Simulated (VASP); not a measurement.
OSZICAR of a VASP run on ZnF₂ (rutile):

### OSZICAR
```
...
RMM:   5    -0.332956594020E+00   -0.15258E-06   -0.34275E-07  2432   0.268E-03
RMM:   6    -0.332956597351E+00   -0.33314E-08   -0.13198E-08  2075   0.429E-04
 Linear response to external field, progress :
  Direction:   1
       N       E                     dE             d eps       ncg     rms          rms(c)
RMM:   1    -0.295204643222E+00   -0.29520E+00   -0.73259E-01  3443   0.433E+00
RMM:   2    -0.311034369101E+00   -0.15830E-01   -0.91963E-03  3528   0.975E-01    0.798E-01
RMM:   3    -0.308691497930E+00    0.23429E-02   -0.59741E-03  3623   0.484E-01    0.469E-01
RMM:   4    -0.317297087320E+00   -0.86056E-02   -0.33860E-03  3663   0.407E-01    0.108E-01
RMM:   5    -0.322359208262E+00   -0.50621E-02   -0.16413E-04  3772   0.142E-01    0.271E-02
RMM:   6    -0.323422373729E+00   -0.10632E-02   -0.55123E-05  3749   0.418E-02    0.338E-03
RMM:   7    -0.323408939116E+00    0.13435E-04   -0.22078E-07  3753   0.648E-03    0.207E-03
RMM:   8    -0.323458870019E+00   -0.49931E-04   -0.46647E-07  3652   0.444E-03    0.433E-04
RMM:   9    -0.323461921464E+00   -0.30514E-05    0.23829E-07  3802   0.839E-04    0.157E-04
RMM:  10    -0.323460465690E+00    0.14558E-05    0.51462E-08  3533   0.383E-04    0.355E-05
RMM:  11    -0.323460147659E+00    0.31803E-06    0.24006E-08  2005   0.698E-05    0.123E-05
RMM:  12    -0.323459886670E+00    0.26099E-06    0.30370E-08  2286   0.760E-05    0.133E-05
RMM:  13    -0.323459917989E+00   -0.31318E-07    0.26741E-08  1151   0.372E-05    0.682E-06
 Linear response to external field, progress :
  Direction:   2
       N       E                     dE             d eps       ncg     rms          rms(c)
RMM:   1    -0.295204639268E+00   -0.29520E+00   -0.73259E-01  3443   0.433E+00
RMM:   2    -0.311034449134E+00   -0.15830E-01   -0.91972E-03  3529   0.975E-01    0.798E-01
RMM:   3    -0.308691268838E+00    0.23432E-02   -0.59725E-03  3622   0.484E-01    0.469E-01
RMM:   4    -0.317296984561E+00   -0.86057E-02   -0.33857E-03  3665   0.407E-01    0.108E-01
RMM:   5    -0.322359149037E+00   -0.50622E-02   -0.16369E-04  3772   0.142E-01    0.271E-02
RMM:   6    -0.323422399841E+00   -0.10633E-02   -0.54813E-05  3749   0.418E-02    0.338E-03
RMM:   7    -0.323408949364E+00    0.13450E-04   -0.26551E-07  3752   0.648E-03    0.207E-03
RMM:   8    -0.323458856680E+00   -0.49907E-04   -0.41690E-07  3651   0.444E-03    0.434E-04
RMM:   9    -0.323461916455E+00   -0.30598E-05    0.26378E-07  3800   0.840E-04    0.157E-04
RMM:  10    -0.323460467879E+00    0.14486E-05    0.46195E-08  3528   0.383E-04    0.355E-05
RMM:  11    -0.323460148128E+00    0.31975E-06    0.23724E-08  2003   0.699E-05    0.123E-05
RMM:  12    -0.323459886312E+00    0.26182E-06    0.38649E-08  2292   0.762E-05    0.133E-05
RMM:  13    -0.323459920038E+00   -0.33726E-07    0.26837E-08  1151   0.372E-05    0.689E-06
 Linear response to external field, progress :
  Direction:   3
       N       E                     dE             d eps       ncg     rms          rms(c)
RMM:   1    -0.315055933274E+00   -0.31506E+00   -0.76895E-01  2162   0.446E+00
RMM:   2    -0.331954633172E+00   -0.16899E-01   -0.13317E-02  2336   0.974E-01    0.820E-01
RMM:   3    -0.330513076312E+00    0.14416E-02   -0.29179E-03  2337   0.365E-01    0.483E-01
RMM:   4    -0.344409034490E+00   -0.13896E-01   -0.41816E-03  2401   0.473E-01    0.383E-02
RMM:   5    -0.346474611860E+00   -0.20656E-02   -0.15587E-04  2477   0.766E-02    0.867E-03
RMM:   6    -0.346436791019E+00    0.37821E-04   -0.37419E-06  2370   0.119E-02    0.106E-03
RMM:   7    -0.346400236914E+00    0.36554E-04   -0.12115E-07  2501   0.223E-03    0.521E-04
RMM:   8    -0.346417516097E+00   -0.17279E-04   -0.17525E-08  2503   0.954E-04    0.104E-04
RMM:   9    -0.346420498152E+00   -0.29821E-05   -0.18546E-10  1928   0.142E-04    0.273E-05
RMM:  10    -0.346420327150E+00    0.17100E-06   -0.61445E-11  1453   0.800E-05    0.367E-06
 Linear response DOF=           4
 Linear response progress:
  Degree of freedom:   1/  4
       N       E                     dE             d eps       ncg     rms          rms(c)
RMM:   1    -0.218645351794E+00   -0.21865E+00   -0.42298E-02  5770   0.267E+00
RMM:   2    -0.214481207665E+00    0.41641E-02   -0.58025E-03  4636   0.724E-01    0.144E-01
RMM:   3    -0.213637786426E+00    0.84342E-03   -0.12399E-03  5366   0.190E-01    0.901E-02
RMM:   4    -0.212907465505E+00    0.73032E-03   -0.13558E-04  5467   0.728E-02    0.433E-02
RMM:   5    -0.212260475568E+00    0.64699E-03   -0.80201E-05  5507   0.580E-02    0.694E-03
RMM:   6    -0.212259902464E+00    0.57310E-06   -0.52966E-06  5359   0.106E-02    0.227E-03
RMM:   7    -0.212257433010E+00    0.24695E-05   -0.18275E-06  5510   0.497E-03    0.664E-04
RMM:   8    -0.212261977543E+00   -0.45445E-05   -0.17824E-07  5509   0.967E-04    0.146E-04
RMM:   9    -0.212262788917E+00   -0.81137E-06    0.64048E-09  5540   0.241E-04    0.572E-05
RMM:  10    -0.212263024026E+00   -0.23511E-06   -0.17523E-08  5546   0.915E-05    0.157E-05
RMM:  11    -0.212263067756E+00   -0.43730E-07    0.31177E-09  5547   0.394E-05    0.373E-06
RMM:  12    -0.212263060853E+00    0.69023E-08   -0.15797E-09  5472   0.126E-05    0.989E-07
 Linear response progress:
  Degree of freedom:   2/  4
       N       E                     dE             d eps       ncg     rms          rms(c)
RMM:   1    -0.212856669228E+00   -0.21286E+00   -0.36330E-02  3801   0.268E+00
RMM:   2    -0.209864924666E+00    0.29917E-02   -0.60082E-03  3100   0.702E-01    0.142E-01
RMM:   3    -0.209288442825E+00    0.57648E-03   -0.65313E-04  3620   0.134E-01    0.834E-02
RMM:   4    -0.208314321328E+00    0.97412E-03   -0.80283E-05  3574   0.599E-02    0.759E-03
RMM:   5    -0.208208807301E+00    0.10551E-03   -0.13595E-06  3713   0.741E-03    0.277E-03
RMM:   6    -0.208175818234E+00    0.32989E-04   -0.34331E-07  3637   0.379E-03    0.461E-04
RMM:   7    -0.208174233762E+00    0.15845E-05   -0.30682E-08  3736   0.747E-04    0.869E-05
RMM:   8    -0.208173412930E+00    0.82083E-06   -0.24551E-09  3708   0.230E-04    0.421E-05
RMM:   9    -0.208173710787E+00   -0.29786E-06   -0.23815E-09  3734   0.522E-05    0.837E-06
RMM:  10    -0.208173796338E+00   -0.85552E-07   -0.10122E-09  3775   0.189E-05    0.256E-06
RMM:  11    -0.208173786696E+00    0.96416E-08   -0.14844E-09  3505   0.988E-06    0.386E-07
 Linear response progress:
  Degree of freedom:   3/  4
       N       E                     dE             d eps       ncg     rms          rms(c)
RMM:   1    -0.548205228280E+00   -0.54821E+00    0.90705E-01  6291   0.462E+00
RMM:   2    -0.540559569737E+00    0.76457E-02   -0.12101E-02  4717   0.993E-01    0.182E-01
RMM:   3    -0.541854620788E+00   -0.12951E-02   -0.70925E-04  4542   0.194E-01    0.961E-02
RMM:   4    -0.543292855120E+00   -0.14382E-02   -0.30480E-04  4578   0.101E-01    0.163E-02
RMM:   5    -0.543410553168E+00   -0.11770E-03   -0.21356E-05  5295   0.283E-02    0.692E-03
RMM:   6    -0.543329287748E+00    0.81265E-04   -0.26264E-06  5044   0.951E-03    0.797E-04
RMM:   7    -0.543340884107E+00   -0.11596E-04   -0.19593E-07  5425   0.208E-03    0.450E-04
RMM:   8    -0.543342339694E+00   -0.14556E-05   -0.13207E-08  4811   0.641E-04    0.183E-04
RMM:   9    -0.543340900271E+00    0.14394E-05   -0.13241E-08  5363   0.396E-04    0.357E-05
RMM:  10    -0.543340438542E+00    0.46173E-06    0.10651E-09  5043   0.735E-05    0.163E-05
RMM:  11    -0.543340615263E+00   -0.17672E-06   -0.20237E-09  5409   0.549E-05    0.333E-06
RMM:  12    -0.543340585503E+00    0.29760E-07    0.23697E-09  5513   0.184E-05    0.175E-06
RMM:  13    -0.543340588921E+00   -0.34177E-08    0.14433E-09  4839   0.163E-05    0.341E-07
 Linear response progress:
  Degree of freedom:   4/  4
       N       E                     dE             d eps       ncg     rms          rms(c)
RMM:   1    -0.532728151530E+00   -0.53273E+00    0.10399E+00  6498   0.468E+00
RMM:   2    -0.526830519108E+00    0.58976E-02   -0.98438E-03  4655   0.878E-01    0.153E-01
RMM:   3    -0.528186089404E+00   -0.13556E-02   -0.58691E-04  4917   0.165E-01    0.877E-02
RMM:   4    -0.529801901598E+00   -0.16158E-02   -0.22485E-04  4506   0.922E-02    0.129E-02
RMM:   5    -0.529828517168E+00   -0.26616E-04   -0.11884E-05  5662   0.216E-02    0.304E-03
RMM:   6    -0.529761004000E+00    0.67513E-04   -0.54319E-07  4801   0.478E-03    0.696E-04
RMM:   7    -0.529759545317E+00    0.14587E-05   -0.70608E-08  5554   0.147E-03    0.203E-04
RMM:   8    -0.529760621939E+00   -0.10766E-05   -0.72422E-09  5535   0.408E-04    0.539E-05
RMM:   9    -0.529760283338E+00    0.33860E-06    0.33223E-11  5619   0.901E-05    0.160E-05
RMM:  10    -0.529760485411E+00   -0.20207E-06   -0.90093E-10  5650   0.470E-05    0.396E-06
RMM:  11    -0.529760472535E+00    0.12876E-07   -0.70259E-10  5548   0.201E-05    0.138E-06
RMM:  12    -0.529760448298E+00    0.24237E-07   -0.12894E-09  4805   0.163E-05    0.304E-07
RMM:  13    -0.529760446910E+00    0.13879E-08   -0.18424E-09  2890   0.144E-05    0.888E-08
 Linear response finished
```

Task: Which electronic solver shows in the log?

Result: The lines are labelled RMM, but they belong to the linear-response part (IBRION = 8, LEPSILON = .TRUE.), so they don't tell which ALGO was set for the ground state. The INCAR had ALGO = Normal, which uses blocked Davidson there.

Task: Did the run converge? (The E column shown belongs to the linear response and isn't the crystal's total energy.)

Result: The calculation finished and met its thresholds. It stopped with EDIFF = 1E-8, NELM = 100 (PBE GGA, plane waves, VASP's PBE PAW potentials (set 64)).

The compound is ZnF2 in the rutile structure. It was relaxed first, which changed the volume by +6 %.
